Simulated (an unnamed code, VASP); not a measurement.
# GeH (H-GeGe-H chair, 1 layer): VASP beside the unnamed code

Aim: how closely do two programs agree when they are given the same cell, functional and k mesh? Of the first pair: The structure shown is the start of the unnamed-code relaxation below; VASP solves that cell, so the two are compared at the walk's first step.

Calculated with the unnamed code; plane waves, with VASP 6.6.1 beside it; PBE.

### 1. The structure

The cell holds 4 atoms: 2 H and 2 Ge. Its edges and angles: a = 3.960 Å, b = 3.960 Å, c = 20.820 Å, α = 90.0°, β = 90.0°, γ = 120.0°. Vacuum lies along c.

### 2. The unnamed code: relaxation, PBE

The unnamed code runs on its default PAW (the set named soft_2) files.

The two programs are compared at the cell with which this relaxation starts, whose forces are those of its first step.

Contents of input.yaml:

```yaml
crystal:
  lattice:
    - [3.96, 0.0, 0.0]
    - [-1.98, 3.429460599, 0.0]
    - [0.0, 0.0, 20.82]
  atoms:
    - { symbol: H, position: [0.6666666667, 0.3333333333, 0.4082612872] }
    - { symbol: Ge, position: [0.6666666667, 0.3333333333, 0.4807877041] }
    - { symbol: Ge, position: [0.3333333333, 0.6666666667, 0.5192122959] }
    - { symbol: H, position: [0.3333333333, 0.6666666667, 0.5917387128] }
kpoints:
  mp_grid: { grid: [12, 12, 1] }
hamiltonian:
  xc: pbe
scf:
  occupations: { method: fermi_dirac, width: 0.05 }
  convergence: { dr2_threshold: 1.0e-08 }
efield:
  axis: 3
  dipole_correction: true
  ramp_position: 0.97
  ramp_width: 0.04
relax:
  f_tol: 0.01
  cell: { fix: [c, alpha, beta] }
output:
  write_potential: true
  write_density: true
  volumetric_format: npy
```

The run is started by

```sh
$ dft run input.yaml --threads 4 --pin off --max-ram 8192MiB --backend cpu --events-out ev --progress --plain --runs-dir out
```

Numbers of over 12 decimals in the logs are rounded to 6 here.

Output:

```text
Warning: relax.cell: scf.convergence.dr2_threshold = 1e-8 eV is looser than the 4e-10 eV advised for a relaxation that steers and ends on the stress (1e-10 eV for each atom of the cell: 4). What an SCF threshold leaves in a stress goes as its square root, and in the free energy as the threshold itself, and one threshold admits the most on a small cell: [figures from the program's tests cut] Set scf.convergence.dr2_threshold to 4e-10 eV or tighter. The threshold is an SCF's pass mark: one that does not reach it within its budget of iterations ends unconverged, or closes short of it on a stop that the run arms, and scf.convergence.dr2_threshold's page says what that costs each kind of run
Engine: dft, aarch64-unknown-linux-gnu
Pseudopotentials: kind: paw
Pseudopotential: H, paw, valence charge 1, recommended cutoff 420 eV (normal), H.paw
Pseudopotential: Ge, paw, valence charge 14, recommended cutoff 420 eV (normal), Ge.paw
Functional definition: PBE
  parameter kappa = 0.804
  parameter beta = 0.066725
  exchange = pbe_x(kappa = kappa, mu = beta*pi^2/3)
  correlation = pbe_c(beta = beta)
Crystal: 4 atoms, lattice volume = 282.749 Å³
Basis set: ecut = 420 eV, 5577 PW (Γ), exchange–correlation on 54×54×288 points (8 copies of the dense FFT grid, shifted against one another)
Bands: 19, of which v1, the nominal top of the filled ones, is band 15 counted from 1 (14 counted from 0)
Symmetry: 6 space group operations
k-points: 19 of 144 (time reversal used)
Non-local potential: H, projectors of the file, l = 0: 2, l = 1: 1
Non-local potential: Ge, projectors of the file, l = 0: 2, l = 1: 2, l = 2: 3, l = 3: 1
PAW form: soft (Blöchl's): semilocal exchange-correlation on the pseudo side does not see the compensation charge
PAW one-centre angular grid: H, 110 points (default); XC on 64 Gauss nodes
PAW one-centre angular grid: Ge, 590 points (default); XC on 64 Gauss nodes
Initial density: superposition of atomic densities (neutral atoms: chi_scale 0, normalization atom), corrected by the library's trained network
Initial wavefunctions: pseudopotential atomic-orbital guess
Functional: x = pbe(κ = 0.804, μ = 0.219515), c = pbe(β = 0.066725)
SCF iter   1: F=—  HF=-8621.246534 eV  |F-HF|=—  |Δ(HF+E_count)|=         —  Δρ=7.44e-4  dr2=5.15e-3  ethr=1.77e-3  p=-0.000 e·Å  D=-3.74e-5 V/Å  ΔV_dip=0.00 eV  dr2_dipole=1.16e-8  V_vac-E_F(+/−)=4.15/4.15 eV  ⟨swp⟩=6.4  Hψ=1916  notcnv=0
efield: sawtooth ramp at fractional position 0.9700 (set: `efield.ramp_position`, or a place that a band, a saddle search or an elastic batch's reference lends), width 0.0400; the density the first Hamiltonian is built on has a dipole p = -0.000 e·Å; the dipole correction subtracts the counter field D = -3.74e-5 V/Å, which shifts the + side's vacuum level by +0.00 eV against the − side's; the planar-averaged density in the ramp window peaks in size at 9.1e-6 e/Å³
preconditioner: auto → Resta (q_TF=auto, 1.877 Å⁻¹)  ε∞=1.6  [insulator: Δε(μ)=1.456 eV  Ē_g=9.331 eV  σ=0.050 eV  W_gap=1.00  n_scr=30 (ndim 8)  ℏωp=7.0 eV  f_vac=0.745  D(μ)=0.00/eV (n_scr^D=0)  ε∞_Penn≈1.6  vacuum switching on, ρ_ref=6.3e-3 e/Å³]
SCF iter   2: F=—  HF=-8621.245371 eV  |F-HF|=—  |Δ(HF+E_count)|=   1.16e-3  Δρ=4.45e-4  dr2=1.08e-3  ethr=1.72e-5  p=0.000 e·Å  D=9.22e-6 V/Å  ΔV_dip=-0.00 eV  dr2_dipole=9.76e-9  V_vac-E_F(+/−)=3.97/3.97 eV  ⟨swp⟩=2.0  Hψ=871  notcnv=0
SCF iter   3: F=—  HF=-8621.246025 eV  |F-HF|=—  |Δ(HF+E_count)|=   6.54e-4  Δρ=1.48e-4  dr2=1.83e-4  ethr=3.61e-6  p=-0.000 e·Å  D=-3.19e-5 V/Å  ΔV_dip=0.00 eV  dr2_dipole=1.22e-8  V_vac-E_F(+/−)=3.89/3.89 eV  ⟨swp⟩=2.0  Hψ=686  notcnv=0
SCF iter   4: F=—  HF=-8621.246522 eV  |F-HF|=—  |Δ(HF+E_count)|=   4.97e-4  Δρ=6.63e-5  dr2=1.11e-5  ethr=6.11e-7  p=0.000 e·Å  D=1.87e-5 V/Å  ΔV_dip=-0.00 eV  dr2_dipole=1.12e-8  V_vac-E_F(+/−)=3.83/3.83 eV  ⟨swp⟩=2.0  Hψ=481  notcnv=0
SCF iter   5: F=—  HF=-8621.246501 eV  |F-HF|=—  |Δ(HF+E_count)|=   2.12e-5  Δρ=9.76e-6  dr2=8.39e-7  ethr=3.71e-8  p=-0.000 e·Å  D=-8.33e-5 V/Å  ΔV_dip=0.00 eV  dr2_dipole=1.33e-7  V_vac-E_F(+/−)=3.82/3.82 eV  ⟨swp⟩=2.0  Hψ=646  notcnv=0
SCF iter   6: F=—  HF=-8621.246524 eV  |F-HF|=—  |Δ(HF+E_count)|=   2.28e-5  Δρ=9.55e-6  dr2=1.56e-6  ethr=2.80e-9  p=0.000 e·Å  D=1.16e-4 V/Å  ΔV_dip=-0.00 eV  dr2_dipole=3.07e-7  V_vac-E_F(+/−)=3.82/3.82 eV  ⟨swp⟩=2.9  Hψ=689  notcnv=0
SCF iter   7: F=-8621.246524 eV  HF=-8621.246524 eV  |F-HF|=6.17e-9  |Δ(HF+E_count)|=   1.51e-7  Δρ=1.05e-6  dr2=2.07e-9  ethr=3.33e-11  p=-0.000 e·Å  D=-2.09e-6 V/Å  ΔV_dip=0.00 eV  dr2_dipole=6.74e-11  V_vac-E_F(+/−)=3.82/3.82 eV  ⟨swp⟩=7.0  Hψ=2347  notcnv=0
[...]
Initial wavefunctions: pseudopotential atomic-orbital guess (no wavefunctions were taken with the density)
iter 1 solved again at ethr=6.48e-7 eV; its pass at ethr=3.10e-3 eV (dr2=1.94e-4 eV) is discarded
SCF iter   1: F=—  HF=-8621.275696 eV  |F-HF|=—  |Δ(HF+E_count)|=         —  Δρ=6.36e-4  dr2=5.61e-5  ethr=6.48e-7  p=0.000 e·Å  D=4.75e-6 V/Å  ΔV_dip=-0.00 eV  dr2_dipole=4.65e-10  V_vac-E_F(+/−)=4.42/4.42 eV  ⟨swp⟩=2.6  Hψ=2725  notcnv=0
efield: sawtooth ramp at fractional position 0.9700 (set: `efield.ramp_position`, or a place that a band, a saddle search or an elastic batch's reference lends), width 0.0400; the density the first Hamiltonian is built on has a dipole p = 0.000 e·Å; the dipole correction subtracts the counter field D = 4.75e-6 V/Å, which shifts the + side's vacuum level by -0.00 eV against the − side's; the planar-averaged density in the ramp window peaks in size at 3.7e-7 e/Å³
preconditioner: auto → Resta (q_TF=auto, 1.860 Å⁻¹)  ε∞=1.6  [insulator: Δε(μ)=0.997 eV  Ē_g=9.049 eV  σ=0.050 eV  W_gap=1.00  n_scr=30 (ndim 8)  ℏωp=6.8 eV  f_vac=0.745  D(μ)=0.00/eV (n_scr^D=0)  ε∞_Penn≈1.6  vacuum switching on, ρ_ref=5.9e-3 e/Å³]
SCF iter   2: F=—  HF=-8621.297204 eV  |F-HF|=—  |Δ(HF+E_count)|=   2.15e-2  Δρ=3.19e-4  dr2=9.39e-6  ethr=1.87e-7  p=-0.000 e·Å  D=-3.15e-6 V/Å  ΔV_dip=0.00 eV  dr2_dipole=2.30e-10  V_vac-E_F(+/−)=4.43/4.43 eV  ⟨swp⟩=2.7  Hψ=548  notcnv=0
SCF iter   3: F=—  HF=-8621.306658 eV  |F-HF|=—  |Δ(HF+E_count)|=   9.45e-3  Δρ=1.48e-4  dr2=4.57e-6  ethr=3.13e-8  p=0.000 e·Å  D=2.84e-6 V/Å  ΔV_dip=-0.00 eV  dr2_dipole=1.47e-10  V_vac-E_F(+/−)=4.43/4.43 eV  ⟨swp⟩=3.0  Hψ=572  notcnv=0
SCF iter   4: F=—  HF=-8621.310693 eV  |F-HF|=—  |Δ(HF+E_count)|=   4.03e-3  Δρ=1.80e-5  dr2=3.90e-7  ethr=1.52e-8  p=-0.000 e·Å  D=-1.58e-5 V/Å  ΔV_dip=0.00 eV  dr2_dipole=5.40e-9  V_vac-E_F(+/−)=4.42/4.42 eV  ⟨swp⟩=3.9  Hψ=814  notcnv=0
SCF iter   5: F=—  HF=-8621.310785 eV  |F-HF|=—  |Δ(HF+E_count)|=   9.25e-5  Δρ=4.59e-6  dr2=5.09e-8  ethr=1.30e-9  p=0.000 e·Å  D=1.71e-5 V/Å  ΔV_dip=-0.00 eV  dr2_dipole=6.11e-9  V_vac-E_F(+/−)=4.42/4.42 eV  ⟨swp⟩=2.0  Hψ=683  notcnv=0
SCF iter   6: F=—  HF=-8621.310794 eV  |F-HF|=—  |Δ(HF+E_count)|=   9.23e-6  Δρ=1.39e-6  dr2=1.90e-8  ethr=3.33e-11  p=-0.000 e·Å  D=-1.24e-5 V/Å  ΔV_dip=0.00 eV  dr2_dipole=3.42e-9  V_vac-E_F(+/−)=4.42/4.42 eV  ⟨swp⟩=12.2  Hψ=2639  notcnv=0
SCF iter   7: F=-8621.310795 eV  HF=-8621.310795 eV  |F-HF|=1.45e-7  |Δ(HF+E_count)|=   7.39e-7  Δρ=5.07e-7  dr2=6.84e-10  ethr=3.33e-11  p=0.000 e·Å  D=1.06e-6 V/Å  ΔV_dip=-0.00 eV  dr2_dipole=1.69e-11  V_vac-E_F(+/−)=4.42/4.42 eV  ⟨swp⟩=9.9  Hψ=2226  notcnv=0
SCF 5 converged in 7 iterations: F = -8621.310795 eV  dr2 = 6.84e-10
relax step   5: F+E_penalty+E_count = -8621.31079527 eV  Δ(F+E_penalty+E_count) = -2.195e-3 eV  max|allowed force component| = 8.509e-3 eV/Å  Δτ_max = 0.0000 Å  P = -0.004 GPa  Ω = 298.828 Å³  fix = [c, alpha, beta]  reactions: c -0.001 GPa  stress off target by 6.45e-3 GPa on what of the cell is left free  SCF on the basis re-selected at this cell (its energy is not comparable with the rows above)  (7 SCF iters)
basis re-selected at this cell: Δ(F+E_penalty+E_count) = -2.195e-3 eV, ΔP = +0.005 GPa vs the last step (what re-selecting the basis moved, of the pressure what is left beyond the Pulay correction that the steps carried, after the strain that the cell walked since its last selection, with what the two solves' SCF thresholds leave and, on support functions, any second-order correction that the steps lacked; it is no measure of the basis error at this ecutwfc). The dense FFT grid was sized anew with the basis: this SCF ran on 30×30×144 points, the steps before it on 27×27×144, so part of this shift can come from that change (see relax.cell in the input reference). [rest of the remark cut]
WARN: The output density's exchange-correlation potential varies sharply where the density is thin. Do not read a vacuum level from v_tot or v_xc, or from such a field of the output density. On a cell that repeats whose density bears no net charge and no dipole along the vacuum's axis use v_es (v_loc + v_h of the components); under efield.dipole_correction with no amplitude use v_es + v_field, which holds any externa [...]
SCF converged after 7 iterations
Free energy (F): -8621.310795 eV
Harris-Foulkes:  -8621.310795 eV  (|F-HF|=1.45e-7)
Internal energy: -8621.310794 eV  (E = F + TS)
E sigma→0 (E₀):  -8621.310795 eV
Entropy (-TS):   -0.000001 eV (-0.000 meV/atom)
Fermi energy:    -2.356206 eV
Dipole field:    D = -0.000003 V/Å  (p = -0.000006 e·Å, saw-weighted, corrected)
Work function:   Φ+ = 4.4192 eV   Φ− = 4.4191 eV
Levels:          The Fermi level and band energies are counted from a zero that moves with the ramp; work functions are not
--- Per-component energies (eV) ---
  E_band       = -611.545917
  E_kinetic    = 248.007340
  E_local      = -20131.638820  (includes V_loc(G=0)·N_el)
  E_nonlocal   = 841.536904
  E_hartree    = 9605.570626
  E_xc         = -167.724430
  E_vxc        = -150.531597  (∫ρ·V_xc dr)
  E_paw        = -4042.362562  (= ΣΔE_a)
  E_vpaw       = -630.059623  (= ΣTr[D̂ρ^β])
  E_aug_tail   = -0.001825  (compensation charges beyond the density's cutoff)
  E_efield     = 0.000000  (sawtooth field / dipole correction)
  E_vefield    = 0.000022  (∫n·V_field dr)
  E_ewald      = 5025.301972
  E_smearing   = -0.000001  (= −TS)
  E_closure    = -0.000000  (closes the sum)
  Σ components = -8621.310795   (vs F -8621.310795, Δ=0.00e0)
--- Forces (eV/Å), atoms counted from 1 ---
  atom   1  H     -0.00000000     0.00000000    -0.00132567
  atom   2  Ge     0.00000000    -0.00000000     0.00850990
  atom   3  Ge     0.00000000     0.00000000    -0.00850715
  atom   4  H      0.00000000    -0.00000000     0.00132755
  max |Σ_I F_I| component: 4.62e-6 eV/Å
--- Stress (GPa, compression-positive) ---
       -0.006447       0.000000      -0.000000
        0.000000      -0.006447       0.000000
       -0.000000       0.000000      -0.000518
  P = ⅓ Tr σ = -0.0045 GPa (-0.045 kbar)
--- Band table (eV; the first three rows and the last of 19) ---
  k-point 0: bands = [... 11 lower, -9.0580, -5.3136, -2.8803, -2.8803, -1.8734, 0.9736, 1.2521, 1.2521]
  k-point 1: bands = [... 11 lower, -9.0650, -5.3188, -3.7609, -3.0335, -1.0590, 1.0336, 1.0672, 1.5179]
  k-point 2: bands = [... 11 lower, -9.1152, -5.3474, -4.8685, -3.3861, -0.4918, 1.1701, 1.2890, 2.0880]
  k-point 18: bands = [... 11 lower, -11.2506, -6.0504, -5.8817, -5.8817, 1.5006, 1.7040, 1.7040, 3.8616]
--- Relaxed structure (4 steps of the walk, 4 accepted, 1 SCFs on fresh bases) ---
  F+E_penalty+E_count = -8621.31079527 eV   max|allowed force component| = 8.509e-3 eV/Å   (the final SCF, on the basis selected at the relaxed cell)
  cell:  # Å, volume = 298.8277 Å³
    - [4.071034, 4.109098106419505e-18, 0]
    - [-2.035517, 3.525619, 0]
    - [0, 0, 20.82]
  atoms:
    - { symbol: H, position: [0.666667, 0.333333, 0.407810] }
    - { symbol: Ge, position: [0.666667, 0.333333, 0.482335] }
    - { symbol: Ge, position: [0.333333, 0.666667, 0.517665] }
    - { symbol: H, position: [0.333333, 0.666667, 0.592190] }
```

Elapsed: 14 s, on 4 threads of Arm Neoverse V1, shared host; peak memory 0.53 GiB.

Reading the cycles: dr2 is the Hartree energy of the density residual (eV), the measure of convergence; HF is the Harris–Foulkes estimate of the energy, which meets the free energy F at convergence.

[end of part 1 of 2]

[Lines on the potential files, build, host, timing and source positions are cut from VASP's logs without a mark.]

[Logs are printed without paths, hosts, clocks, repeated set-up lines and the standing remarks that a program may print on its own settings, such as how far it seeks lower states.]

[Hosts, paths, dates, database ids (printed as entryN), source tags and the programs' standing remarks are cut or masked in the printed files.]

[VASP runs that did not converge can be left out without a line of their own.]
